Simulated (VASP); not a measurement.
A VASP calculation is set up with these files.

INCAR:
```
SYSTEM = Bi
PREC = Accurate
ENCUT = 400
EDIFF = 1E-6
NELM = 100
ALGO = Normal
LREAL = .FALSE.
LASPH = .TRUE.
ISMEAR = 1
SIGMA = 0.1
GGA = PE
LMAXMIX = 4
LWAVE = .FALSE.
LCHARG = .FALSE.
ISIF = 2
LSORBIT = .TRUE.
MAGMOM = 0 0 0 0 0 0
GGA_COMPAT = .FALSE.
```

File POSCAR:
```
Bi
1
    4.1658200000    -2.2750000000     0.0000000000
    4.1658200000     2.2750000000     0.0000000000
    2.9234170000     0.0000000000     3.7394270000
Bi
2
Direct
  0.2340000000   0.2340000000   0.2340000000
  0.7660000000   0.7660000000   0.7660000000
```

### KPOINTS
```
Automatic mesh
0
Gamma
8 8 8
0 0 0
```

POTCAR, in this order: Bi_d (PBE.64 set). Program: vasp_std.

The run wrote:

### standard output
```
 POSCAR found type information on POSCAR Bi
 POSCAR found :  1 types and       2 ions
 Reading from existing POTCAR

 -----------------------------------------------------------------------------
|                                                                             |
|     EEEEEEE  RRRRRR   RRRRRR   OOOOOOO  RRRRRR      ###     ###     ###     |
|     E        R     R  R     R  O     O  R     R     ###     ###     ###     |
|     E        R     R  R     R  O     O  R     R     ###     ###     ###     |
|     EEEEE    RRRRRR   RRRRRR   O     O  RRRRRR       #       #       #      |
|     E        R   R    R   R    O     O  R   R                               |
|     E        R    R   R    R   O     O  R    R      ###     ###     ###     |
|     EEEEEEE  R     R  R     R  OOOOOOO  R     R     ###     ###     ###     |
|                                                                             |
|     ERROR: Noncollinear calculations require that VASP is compiled          |
|     without the flag -DNGXhalf and-DNGZhalf.                                |
|     You probably tried to run a noncollinear calculation                    |
|     (LNONCOLLINEAR=T) with the executable vasp_std. Use vasp_ncl            |
|     instead!                                                                |
|                                                                             |
|       ---->  I REFUSE TO CONTINUE WITH THIS SICK JOB ... BYE!!! <----       |
|                                                                             |
 -----------------------------------------------------------------------------
```

Problem. From input and log, find the fault in this run and mend it.

Solution. The cause: LSORBIT needs the non-collinear program vasp_ncl. VASP stops with an error: ERROR: Noncollinear calculations require that VASP is compiled without the flag -DNGXhalf and-DNGZhalf. You probably tried to run a noncollinear calculation (LNONCOLLINEAR=T) with the executable vasp_std. Use vasp_ncl instead! ----> I REFUSE TO CONTINUE WITH THIS SICK JOB ... BYE!!! <---- To mend it, run vasp_ncl.

The mended run (PBE GGA with spin-orbit coupling, plane waves, VASP's PBE PAW potentials (set 64)) converges, and its OSZICAR ends with
```
   1 F= -.93866047E+01 E0= -.93867306E+01  d E =0.377914E-03  mag=     0.0000     0.0000     0.0000
```

The compound is Bi in the a7 structure. The cell was not relaxed at this level.
